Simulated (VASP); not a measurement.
Consider the following.

```xyz
54
Lattice="0.0000 8.9883 8.9883 8.9883 0.0000 8.9883 8.9883 8.9883 0.0000" Properties=species:S:1:pos:R:3 pbc="T T T"
Mg     0.0000     0.0000     0.0000
Mg     2.9961     2.9961     0.0000
Mg     5.9922     5.9922     0.0000
Mg     2.9961     0.0000     2.9961
Mg     5.9922     2.9961     2.9961
Mg     8.9883     5.9922     2.9961
Mg     5.9922     0.0000     5.9922
Mg     8.9883     2.9961     5.9922
Mg    11.9844     5.9922     5.9922
Mg     0.0000     2.9961     2.9961
Mg     2.9961     5.9922     2.9961
Mg     5.9922     8.9883     2.9961
Mg     2.9961     2.9961     5.9922
Mg     5.9922     5.9922     5.9922
Mg     5.9922     2.9961     8.9883
Mg     8.9883     5.9922     8.9883
Mg    11.9844     8.9883     8.9883
Mg     0.0000     5.9922     5.9922
Mg     2.9961     8.9883     5.9922
Mg     5.9922    11.9844     5.9922
Mg     2.9961     5.9922     8.9883
Mg     5.9922     8.9883     8.9883
Mg     8.9883    11.9844     8.9883
Mg     5.9922     5.9922    11.9844
Mg     8.9883     8.9883    11.9844
Mg    11.9844    11.9844    11.9844
Se     1.4980     1.4980     1.4980
Se     4.4942     4.4942     1.4980
Se     7.4902     7.4902     1.4980
Se     4.4942     1.4980     4.4942
Se     7.4903     4.4942     4.4942
Se    10.5078     7.5222     4.4912
Se     7.4902     1.4980     7.4902
Se    10.4864     4.4942     7.4902
Se    13.4825     7.4902     7.4902
Se     1.4980     4.4942     4.4942
Se     4.4942     7.4903     4.4942
Se     7.5214    10.5127     4.5218
Se     4.4942     4.4942     7.4903
Se     7.4810     7.4874     7.4682
Se     8.9582     8.9508     5.9639
Se    10.4361    10.4564     7.5099
Se     7.4902     4.4942    10.4864
Se    10.4864     7.4903    10.4864
Se    13.4825    10.4864    10.4864
Se     1.4980     7.4902     7.4902
Se     4.4942    10.4864     7.4902
Se     7.4902    13.4825     7.4902
Se     4.4942     7.4902    10.4864
Se     7.4903    10.4864    10.4864
Se    10.4864    13.4825    10.4864
Se     7.4902     7.4902    13.4825
Se    10.4864    10.4864    13.4825
Se    13.4825    13.4825    13.4825
```
Cell charge +1.

All values below come from PBE GGA, VASP's PBE PAW potentials (set 64) (plane waves; VASP). Settings: PREC = Normal, LREAL = Auto, ISYM = 0, NELECT = 219.0, EDIFF = 1E-5, 400 eV cut-off, 1×1×1 Γ-centred mesh, Gaussian smearing of 0.050 eV, potentials Mg Se. The cell's moment is fixed (NUPDOWN = 1).

The cell is charged, with a uniform compensating background. The supercell is sampled at Γ alone, which is coarse: total energies, pressure and levels can be off, energies of defects by several tenths of an eV. The run has a spin-polarised start.

Task: The ions are relaxed. What does this cell relax into?

Result: 
```xyz
54
Lattice="0.0000 8.9883 8.9883 8.9883 0.0000 8.9883 8.9883 8.9883 0.0000" Properties=species:S:1:pos:R:3 pbc="T T T"
Mg     8.9874     8.9880    17.9595
Mg     3.0031     3.0034     0.0062
Mg     5.9943     5.9992     0.0165
Mg     3.0598     9.0662    11.9481
Mg     5.9953     3.0078     3.0015
Mg     8.9436    14.9281    11.9332
Mg     5.9993     8.9904    14.9830
Mg     8.9874    11.9678    14.9801
Mg    12.0504    14.9385    15.0538
Mg     9.0712     3.0598    11.9493
Mg     3.0110     6.0005     3.0014
Mg    14.9303     8.9482    11.9348
Mg     3.0099     3.0117     5.9972
Mg     5.9358     5.9359     5.9474
Mg     6.0058     2.9902     8.9848
Mg     9.0662     5.9563     9.0517
Mg    11.9986     8.9897     9.0021
Mg     8.9902     6.0015    14.9831
Mg    11.9672     8.9892    14.9817
Mg    14.9418    12.0518    15.0569
Mg     2.9888     6.0056     8.9860
Mg     5.9589     9.0637     9.0501
Mg     8.9884    11.9984     9.0007
Mg     6.0126     6.0116    11.9988
Mg     8.9875     8.9884    11.9965
Mg    11.9745    11.9763    11.9933
Se     1.4982     1.4965     1.4905
Se     4.4959     4.4971     1.5042
Se     7.4995     7.5013     1.5014
Se     4.5067     1.5172     4.5089
Se     7.4983     4.4938     4.5034
Se    10.5524     7.4209     4.4278
Se     7.4925     1.4979     7.4911
Se    10.4864     4.4884     7.4894
Se    13.4946     7.5010     7.5056
Se     1.5194     4.5114     4.5086
Se     4.4960     7.5033     4.5057
Se     7.4225    10.5588     4.4264
Se     4.4954     4.4964     7.5199
Se     7.4225     7.4176     7.5541
Se     8.7131     8.7142     5.7181
Se    10.5213    10.5216     7.5264
Se     7.4860     4.5013    10.4947
Se    10.5024     7.5041    10.5016
Se    13.4842    10.5097    10.4891
Se     1.4981     7.4937     7.4922
Se     4.4898    10.4862     7.4902
Se     7.5006    13.5001     7.5088
Se     4.5025     7.4846    10.4938
Se     7.5033    10.5029    10.5018
Se    10.5069    13.4842    10.4885
Se     7.4946     7.4958    13.4902
Se    10.4856    10.4862    13.4857
Se    13.4913    13.4895    13.4645
```
Cell charge +1. The cell ends with 1.00 μB, on the first 30 sites 0.00 0.00 0.00 0.00 0.00 0.00 0.00 0.00 0.00 0.00 0.00 0.00 0.00 0.00 0.00 0.00 0.00 0.00 0.00 0.00 0.00 0.00 0.00 0.00 0.00 0.00 0.00 0.00 0.00 0.00 μB.

Task: How much energy does the relaxation gain?

Result: The energy (σ→0) changes by -14.5 meV/atom, in 18 ionic steps.

| step | E(σ→0) (eV) | max force (eV/Å) | pressure (GPa) | volume (Å³) |
|---|---|---|---|---|
| 1 | -199.0892 | 2.234 | 0.12 | 1452.32 |
| 2 | -199.4931 | 1.306 | 0.09 | 1452.32 |
| 3 | -199.7089 | 0.498 | 0.11 | 1452.32 |
| 4 | -199.7362 | 0.602 | 0.13 | 1452.32 |
| 5 | -199.7369 | 0.620 | 0.14 | 1452.32 |
| 6 | -199.8105 | 0.302 | 0.11 | 1452.32 |
| 7 | -199.8426 | 0.137 | 0.09 | 1452.32 |
| 8 | -199.8430 | 0.146 | 0.09 | 1452.32 |
| 9 | -199.8548 | 0.107 | 0.08 | 1452.32 |
| 10 | -199.8577 | 0.109 | 0.08 | 1452.32 |
| 11 | -199.8612 | 0.085 | 0.08 | 1452.32 |
| 12 | -199.8633 | 0.065 | 0.08 | 1452.32 |
| 13 | -199.8659 | 0.058 | 0.08 | 1452.32 |
| 14 | -199.8674 | 0.057 | 0.07 | 1452.32 |
| 15 | -199.8691 | 0.042 | 0.07 | 1452.32 |
| 16 | -199.8700 | 0.035 | 0.06 | 1452.32 |
| 17 | -199.8701 | 0.032 | 0.06 | 1452.32 |
| 18 | -199.8708 | 0.017 | 0.07 | 1452.32 |

The cell is a supercell with a defect, built from a database entry that may be metastable or hypothetical: Se_Mg, charge +1.
